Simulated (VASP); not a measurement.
# SiBr2 (P-3m1) in VASP: a series of runs

The runs below take SiBr2 through single point, relaxation of cell and atoms, with PBE+D3(BJ).

All numbers are computed with VASP 6.6.1; they aren't measurements. Logs are shortened: lines on timing, memory, paths and dates and some standing lists are left out, and cuts for length are marked.

**1. The cell of the first run**

Symmetry: P-3m1, No. 164, trigonal system. Conventional cell: a = 3.895 Å, b = 3.895 Å, c = 6.419 Å, α = 90.00°, β = 90.00°, γ = 120.00°. Si (site symmetry -3m) has 6 Br at 2.76 Å within 3.6 Å. Within 3.6 Å of Br (site symmetry 3m) lie 3 Si at 2.76 Å.

**2. Single point, PBE+D3(BJ)**

Contents of INCAR:

```
PREC = Accurate
ENCUT = 500
EDIFF = 1E-6
ISMEAR = 0
SIGMA = 0.1
LREAL = F
LASPH = T
NELM = 120
ALGO = Normal
ISIF = 2
LWAVE = F
LCHARG = F
GGA = PE
IVDW = 12
NBANDS = 16
GGA_COMPAT = F
```

Contents of KPOINTS:

```
regular mesh
0
Gamma
  6 6 4
```

Contents of POSCAR:

```
SiBr2
1.0
    3.8946726289      0.0000000032      0.0000000000
   -1.9473363172      3.3728854345      0.0000000000
    0.0000000000      0.0000000000      6.4185178987
Si Br
1 2
Direct
    0.0000000000      0.0000000000      0.0000000000
    0.3333333333      0.6666666667      0.7517720749
    0.6666666667      0.3333333333      0.2482279251
```

Potentials or basis: VASP PAW PBE potentials, release 64 (Si, Br).

Command:

```console
cat potpaw_PBE.64/Si/POTCAR potpaw_PBE.64/Br/POTCAR > POTCAR
mpirun -np 1 vasp_std > vasp.out
```

OUTCAR:

```text
PREC = Accurate
   ENCUT = 500
   EDIFF = 1E-6
   ISMEAR = 0
   LREAL = F
   LASPH = T
   NELM = 120
   ISIF = 2
   GGA = PE
   IVDW = 12
 IVDW          = 12

 ion  position               nearest neighbor table
   1  0.000  0.000  0.000-   2 2.76   3 2.76   3 2.76   2 2.76   3 2.76   2 2.76
   2  0.333  0.667  0.752-   1 2.76   1 2.76   1 2.76
   3  0.667  0.333  0.248-   1 2.76   1 2.76   1 2.76

  LATTYP: Found a hexagonal cell.
 ALAT       =     3.8946726289
 C/A-ratio  =     1.6480250101

  Lattice vectors:

 A1 = (   3.8946726289,   0.0000000032,   0.0000000000)
 A2 = (  -1.9473363172,   3.3728854345,   0.0000000000)
 A3 = (   0.0000000000,   0.0000000000,   6.4185178987)

Analysis of symmetry for initial positions (statically):
=====================================================================
 Subroutine PRICEL returns:
 Original cell was already a primitive cell.

 Routine SETGRP: Setting up the symmetry group for a
 hexagonal supercell.

 Subroutine GETGRP returns: Found 12 space group operations
 (whereof 12 operations were pure point group operations)
 out of a pool of 24 trial point group operations.

The static configuration has the point symmetry D_3d.

Analysis of symmetry for dynamics (positions and initial velocities):
=====================================================================
 Subroutine PRICEL returns:
 Original cell was already a primitive cell.

 Routine SETGRP: Setting up the symmetry group for a
 hexagonal supercell.

 Subroutine GETGRP returns: Found 12 space group operations
 (whereof 12 operations were pure point group operations)
 out of a pool of 24 trial point group operations.

The dynamic configuration has the point symmetry D_3d.

 Subroutine INISYM returns: Found 12 space group operations
 (whereof 12 operations are pure point group operations),
 and found     1 'primitive' translations

----------------------------------------------------------------------------------------

                                     Primitive cell

  volume of cell :      84.3155

  direct lattice vectors                    reciprocal lattice vectors
     3.894672629  0.000000003  0.000000000     0.256760990  0.148241027  0.000000000
    -1.947336317  3.372885435  0.000000000    -0.000000000  0.296482053  0.000000000
     0.000000000  0.000000000  6.418517899     0.000000000  0.000000000  0.155799207

  length of vectors
     3.894672629  3.894672629  6.418517899     0.296482053  0.296482053  0.155799207

  position of ions in fractional coordinates (direct lattice)
     0.000000000  0.000000000  0.000000000
     0.333333333  0.666666667  0.751772075
     0.666666667  0.333333333  0.248227925

  ion indices of the primitive-cell ions
   primitive index   ion index
                 1           1
                 2           2
                 3           3

----------------------------------------------------------------------------------------

 KPOINTS: regular mesh

Automatic generation of k-mesh.
 Grid dimensions read from file:
 generate k-points for:    6    6    4

 Generating k-lattice:

  Cartesian coordinates                     Fractional coordinates (reciprocal lattice)
     0.042793498  0.024706838  0.000000000     0.166666667  0.000000000  0.000000000
    -0.000000000  0.049413676  0.000000000     0.000000000  0.166666667  0.000000000
     0.000000000  0.000000000  0.038949802     0.000000000  0.000000000  0.250000000

  Length of vectors
     0.049413676  0.049413676  0.038949802

  Shift w.r.t. Gamma in fractional coordinates (k-lattice)
     0.000000000  0.000000000  0.000000000

 Subroutine IBZKPT returns following result:
 ===========================================

 Found     24 irreducible k-points:

 Following reciprocal coordinates:
            Coordinates               Weight
  0.000000  0.000000  0.000000      1.000000
  0.166667  0.000000  0.000000      6.000000
  0.333333  0.000000  0.000000      6.000000
  0.500000  0.000000  0.000000      3.000000
  0.166667  0.166667  0.000000      6.000000
  0.333333  0.166667  0.000000     12.000000
[... 16 lines left out ...]
  0.333333  0.166667  0.500000     12.000000
  0.333333  0.333333  0.500000      2.000000
   k-points           NKPTS =     24   k-points in BZ     NKDIM =     24   number of bands    NBANDS=     16
   number of dos      NEDOS =    301   number of ions     NIONS =      3
   total plane-waves  NPLWV =  37632
   dimension x,y,z NGX =    28 NGY =   28 NGZ =   48
   dimension x,y,z NGXF=    56 NGYF=   56 NGZF=   96
   ions per type =               1   2
   NGX,Y,Z   is equivalent  to a cutoff of  11.95, 11.95, 12.43 a.u.
   NGXF,Y,Z  is equivalent  to a cutoff of  23.90, 23.90, 24.86 a.u.
 SYSTEM =  unknown system
   PREC   = accura    normal or accurate (medium, high low for compatibility)
   ISTART =      0    job   : 0-new  1-cont  2-samecut
   ICHARG =      2    charge: 1-file 2-atom 10-const
   ISPIN  =      1    spin polarized calculation?
   LNONCOLLINEAR =      F non collinear calculations
   LSORBIT =      F    spin-orbit coupling
   LASPH  =      T    aspherical Exc in radial PAW
   ENCUT  =  500.0 eV  36.75 Ry    6.06 a.u.   7.10  7.10 11.70*2*pi/ulx,y,z
   NELM   =    120;   NELMIN=  2; NELMDL= -5     # of ELM steps
   EDIFF  = 0.1E-05   stopping-criterion for ELM
   LREAL  =      F    real-space projection
   EDIFFG = 0.1E-04   stopping-criterion for IOM
   NSW    =      0    number of steps for IOM
   IBRION =     -1    ionic relax: 0-MD 1-quasi-New 2-CG
   NFREE  =      0    steps in history (QN), initial steepest desc. (CG)
   ISIF   =      2    stress and relaxation
   ISYM   =      2    0-nonsym 1-usesym 2-fastsym
   POTIM  = 0.5000    time-step for ionic-motion
   TEBEG  =    0.0;   TEEND  =   0.0 temperature during run
   PSTRESS=    0.0 pullay stress
   NELECT =      18.0000    total number of electrons
   NUPDOWN=      -1.0000    fix difference up-down
   EMIN   =  10.00;   EMAX   =-10.00  energy-range for DOS
   EFERMI =   0.00;   METHOD = LEGACY
   ISMEAR =     0;   SIGMA  =   0.10  broadening in eV -4-tet -1-fermi 0-gaus
   EFERMI_NEDOS =   21; number of points for ismear=-14 and -15
   IALGO  =     38    algorithm
   IMIX   =      4    mixing-type and parameters
     AMIX     =   0.40;   BMIX     =  1.00
     AMIX_MAG =   1.60;   BMIX_MAG =  1.00
  volume/ion in A,a.u.               =      28.11       189.66
  Fermi-wavevector in a.u.,A,eV,Ry     =   0.978430  1.848965 13.025209  0.957326
  Thomas-Fermi vector in A             =   2.109205
   LORBIT       =      0    0 simple, 1 ext, 2 COOP (PROOUT), +10 PAW based schemes
   GGA     = PE    functional components
   LHFCALC =     F    Hartree Fock is set to
   AEXX    =    0.0000 exact exchange contribution
   IVDW    =    12    specifies the selected vdW correction
   LEPSILON=     F    determine dielectric tensor
   LRPA    =     F    only Hartree local field effects (RPA)
 non-spin polarized calculation
 Gauss-broadening in eV      SIGMA  =   0.10
  energy-cutoff  :      500.00
  volume of cell :       84.32
 maximum number of plane-waves:      2160
   NGX = 15   NGY = 15   NGZ = 23

 number of electron      17.9999996 magnetization

 Free energy of the ion-electron system (eV)
  ---------------------------------------------------
  ext. energy  EPLUGINS =         0.00000000
  ---------------------------------------------------
  free energy    TOTEN  =        -9.53305141 eV

  energy without entropy =       -9.53305141  energy(sigma->0) =       -9.53305141

 E-fermi :   2.5749     XC(G=0):  -8.4753

 val. band max:        2.1333657158   @ k =   0.0000   0.1667   0.2500
 cond. band min:       3.8266608772   @ k =   0.0000   0.0000   0.5000
 fundamental gap:      1.6932951614
 Fermi energy:         2.5749415082

 k-point     1 :       0.0000    0.0000    0.0000
  band No.  band energies     occupation
      1     -13.2955      2.00000
      2     -12.5970      2.00000
      3      -4.8116      2.00000
      4       0.0548      2.00000
      5       0.0548      2.00000
      6       0.1015      2.00000
[... 8 lines left out ...]
     15      10.0080      0.00000
     16      10.0080      0.00000

 k-point     2 :       0.1667    0.0000    0.0000
  band No.  band energies     occupation
      1     -13.1556      2.00000
      2     -12.5357      2.00000
      3      -4.7837      2.00000
      4      -1.3003      2.00000
      5      -0.6714      2.00000
      6      -0.4694      2.00000
[... 8 lines left out ...]
     15      10.0853      0.00000
     16      10.5150      0.00000

 k-point     3 :       0.3333    0.0000    0.0000
  band No.  band energies     occupation
      1     -12.8260      2.00000
      2     -12.4313      2.00000
      3      -4.9464      2.00000
      4      -2.3359      2.00000
      5      -1.5221      2.00000
      6      -0.9959      2.00000
[... 8 lines left out ...]
     15      10.7478      0.00000
     16      11.9846      0.00000

 k-point     4 :       0.5000    0.0000    0.0000
  band No.  band energies     occupation
      1     -12.5953      2.00000
      2     -12.4260      2.00000
      3      -5.1758      2.00000
      4      -2.6382      2.00000
      5      -1.5765      2.00000
      6      -1.2006      2.00000
[... 8 lines left out ...]
     15      11.8925      0.00000
     16      13.1943      0.00000
[... 324 lines left out ...]
 k-point    22 :       0.1667    0.1667    0.5000
  band No.  band energies     occupation
      1     -12.8221      2.00000
      2     -12.5632      2.00000
      3      -4.8207      2.00000
      4      -1.9339      2.00000
      5      -1.3998      2.00000
      6      -0.8278      2.00000
[... 8 lines left out ...]
     15       9.9457      0.00000
     16      10.7377      0.00000

 k-point    23 :       0.3333    0.1667    0.5000
  band No.  band energies     occupation
      1     -12.5644      2.00000
      2     -12.4581      2.00000
      3      -5.1130      2.00000
      4      -2.6666      2.00000
      5      -1.8287      2.00000
      6      -1.3617      2.00000
[... 8 lines left out ...]
     15      10.9878      0.00000
     16      11.1648      0.00000

 k-point    24 :       0.3333    0.3333    0.5000
  band No.  band energies     occupation
      1     -12.4483      2.00000
      2     -12.4483      2.00000
      3      -5.1191      2.00000
      4      -2.4367      2.00000
      5      -2.4367      2.00000
      6      -2.0105      2.00000
[... 8 lines left out ...]
     15      10.3457      0.00000
     16      10.6327      0.00000

------------------------ aborting loop because EDIFF is reached ----------------------------------------

 Edisp (eV)   -0.73706

 E8    (eV) :    -0.2972

  FORCE on cell =-STRESS in cart. coord.  units (eV):
  Direction    XX          YY          ZZ          XY          YZ          ZX
  --------------------------------------------------------------------------------------
  -------------------------------------------------------------------------------------
  Total       0.09216     0.09216    -0.11834     0.00000     0.00000     0.00000
  in kB       1.75125     1.75125    -2.24873     0.00000     0.00000     0.00000
  external pressure =        0.42 kB  Pullay stress =        0.00 kB

 VOLUME and BASIS-vectors are now :
 -----------------------------------------------------------------------------
  energy-cutoff  :      500.00
  volume of cell :       84.32
      direct lattice vectors                 reciprocal lattice vectors
     3.894672629  0.000000003  0.000000000     0.256760990  0.148241027  0.000000000
    -1.947336317  3.372885435  0.000000000    -0.000000000  0.296482053  0.000000000
     0.000000000  0.000000000  6.418517899     0.000000000  0.000000000  0.155799207

 POSITION                                       TOTAL-FORCE (eV/Angst)
 -----------------------------------------------------------------------------------
      0.00000      0.00000      0.00000        -0.000000     -0.000000      0.000000
     -0.00000      2.24859      4.82526        -0.000000      0.000000     -0.006056
      1.94734      1.12430      1.59326         0.000000     -0.000000      0.006056
 -----------------------------------------------------------------------------------
    total drift:                                0.000000     -0.000000      0.000000

  FREE ENERGIE OF THE ION-ELECTRON SYSTEM (eV)
  ---------------------------------------------------
  free  energy   TOTEN  =       -10.2701153554 eV

  energy  without entropy=      -10.2701153554  energy(sigma->0) =      -10.27011536
```

Run time: 22 s. Hardware: 1 thread of Intel Xeon 8481C, shared host; peak memory 0.2 GiB.

What came out:

* Free energy: -10.2701 eV
* Pressure: 0.0 GPa
* Largest force: 0.006 eV/Å
* Band gap on the k mesh: 1.69 eV (least direct gap 1.76 eV)
* Dispersion energy per atom: -0.246 eV

Forces in eV/Å, atoms in the order of the input:
```
Si   0.000  0.000  0.000
Br   0.000  0.000 -0.006
Br   0.000  0.000  0.006
```

A k mesh can miss the band edges.

**3. Relaxation of cell and atoms, PBE+D3(BJ)**

This run uses another cell than the first one, of 22.88 Å³/atom.

Contents of INCAR:

```
PREC = Accurate ; ENCUT = 500
EDIFF = 1E-7 ; ISMEAR = 0
SIGMA = 0.1 ; LREAL = F
LASPH = T ; NELM = 120
ALGO = Normal ; ISIF = 3
LWAVE = F ; LCHARG = F
GGA = PE ; IVDW = 12
IBRION = 2 ; NSW = 90
EDIFFG = -0.04 ; GGA_COMPAT = F
NELMIN = 4
```

KPOINTS is that of step 2.

Contents of POSCAR:

```
SiBr2
1.0
    3.5414450100      0.0000000000      0.0000000000
   -1.7707225100      3.0669813500      0.0000000000
    0.0000000000      0.0000000000      6.3198461600
Si Br
1 2
Direct
    0.0000000000      0.0000000000      0.0000000000
    0.3333333300      0.6666666700      0.7691855200
    0.6666666700      0.3333333300      0.2308144800
```

Potentials or basis: VASP PAW PBE potentials, release 64 (Si, Br).

Command:

```console
cat potpaw_PBE.64/Si/POTCAR potpaw_PBE.64/Br/POTCAR > POTCAR
mpirun -np 1 vasp_std > vasp.out
```

Wall time 2.5 min (1 thread of Intel Xeon (Emerald Rapids), shared host); peak memory 0.21 GiB.

The run converged. Its results:

```yaml
Free_energy: -10.2689 eV
Relaxed_volume: 28.02 Å³/atom
Relaxed_cell: a = 3.918 Å, b = 3.918 Å, c = 6.321 Å, α = 90.00°, β = 90.00°, γ = 120.00°
Space_group_after_relaxing_to_0.1_Å: P-3m1 (No. 164)
Energy_gained_by_relaxing: 300.7 meV/atom
Ionic_steps: 13
Pressure_after_relaxing: -0.2 GPa
Largest_force_after_relaxing: 0.011 eV/Å
Band_gap_on_the_k_mesh: 1.64 eV (least direct gap 1.72 eV)
Dispersion_energy_per_atom: -0.246 eV
```

Forces on the atoms (eV/Å):
```
Si   0.000  0.000  0.000
Br   0.000  0.000  0.011
Br   0.000  0.000 -0.011
```

Step by step:
```
step  energy change (eV)  largest force (eV/Å)  pressure (GPa)  volume (Å³)
   1              0.0000                2.0175           15.90        68.64
   2             -0.8188                0.2383           -1.32        93.74
   3             -0.8808                0.1172           -0.48        87.46
   4             -0.8823                0.0663           -0.17        86.77
   5             -0.8824                0.0366            0.02        86.38
   6             -0.8881                0.0004            0.04        86.36
   7             -0.8954                0.1016            0.09        86.26
   8             -0.8954                0.1069            0.09        86.26
   9             -0.8966                0.0597           -0.19        86.56
  10             -0.8967                0.0348           -0.33        86.72
  11             -0.8976                0.0311           -0.32        86.45
  12             -0.8998                0.0182           -0.28        85.65
  13             -0.9021                0.0106           -0.16        84.05
```

Final structure:
```cif
data_structure
_symmetry_space_group_name_H-M 'P 1'
_symmetry_Int_Tables_number 1
_cell_length_a 3.9182
_cell_length_b 3.9182
_cell_length_c 6.3214
_cell_angle_alpha 90.000
_cell_angle_beta 90.000
_cell_angle_gamma 120.000
_cell_volume 84.05
loop_
_atom_site_label
_atom_site_type_symbol
_atom_site_fract_x
_atom_site_fract_y
_atom_site_fract_z
_atom_site_occupancy
Si1 Si 0.00000 0.00000 0.00000 1
Br1 Br 0.33333 0.66667 0.74968 1
Br2 Br 0.66667 0.33333 0.25032 1
```

Levels at points of the mesh, in eV from the valence-band top:
```
           k point  band 5  band 6  band 7  band 8  band 9  band 10  band 11  band 12  band 13
(0.00, 0.00, 0.00)   -2.11   -2.05   -2.05   -1.82   -1.16     1.91     2.95     2.95     7.10
(0.50, 0.00, 0.00)   -3.68   -3.35   -2.58   -2.06   -0.70     2.52     3.53     4.49     4.98
(0.00, 0.00, 0.50)   -2.13   -2.13   -2.00   -2.00   -0.08     1.64     2.82     2.82     7.06
(0.50, 0.00, 0.50)   -3.21   -3.09   -2.38   -2.30   -0.98     2.95     3.53     3.87     5.41
```

Caveat: the volume moved by over 15 % at a fixed basis, so the end points are rough. A k mesh can miss the band edges.

**4. Single point, PBE+D3(BJ)**

This run uses another cell than the first one, of 27.90 Å³/atom.

Contents of INCAR:

```
PREC = Accurate
ENCUT = 500
EDIFF = 1E-6
ISMEAR = 0
SIGMA = 0.02
LREAL = False
LASPH = True
NELM = 120
ALGO = Normal
ISIF = 2
LWAVE = False
LCHARG = False
GGA = PE
IVDW = 12
NBANDS = 16
GGA_COMPAT = False
```

Contents of KPOINTS:

```
Automatic mesh
0
Gamma
  9 9 4
```

Contents of POSCAR:

```
SiBr2
1.0
    3.9125317049      0.0000000000      0.0000000000
   -1.9562658525      3.3883518496      0.0000000000
    0.0000000000      0.0000000000      6.3135787174
Si Br
1 2
Direct
    0.0000000000      0.0000000000      0.0000000000
    0.3333333333      0.6666666667      0.7498447223
    0.6666666667      0.3333333333      0.2501552777
```

Command:

```console
cat potpaw_PBE.64/Si/POTCAR potpaw_PBE.64/Br/POTCAR > POTCAR
mpirun -np 1 vasp_std > vasp.out
```

Wall time 76 s (1 thread of Intel Xeon 8481C, shared host); peak memory 0.22 GiB.

Results (log left out):

* Free energy: -10.2727 eV
* Pressure: 0.0 GPa
* Largest force: 0.011 eV/Å
* Band gap on the k mesh: 1.64 eV (least direct gap 1.72 eV)
* Dispersion energy per atom: -0.247 eV

Forces on the atoms (eV/Å):
```
Si   0.000  0.000  0.000
Br   0.000  0.000 -0.011
Br   0.000  0.000  0.011
```

Levels at points of the mesh, in eV from the valence-band top:
```csv
k point,band 6,band 7,band 8,band 9,band 10,band 11,band 12,band 13
"(0.00, 0.00, 0.00)",-2.07,-2.07,-1.84,-1.17,1.89,2.95,2.95,7.09
"(0.00, 0.00, 0.50)",-2.16,-2.03,-2.03,-0.08,1.64,2.81,2.81,7.05
```

(Continued in part 2 of 2.)
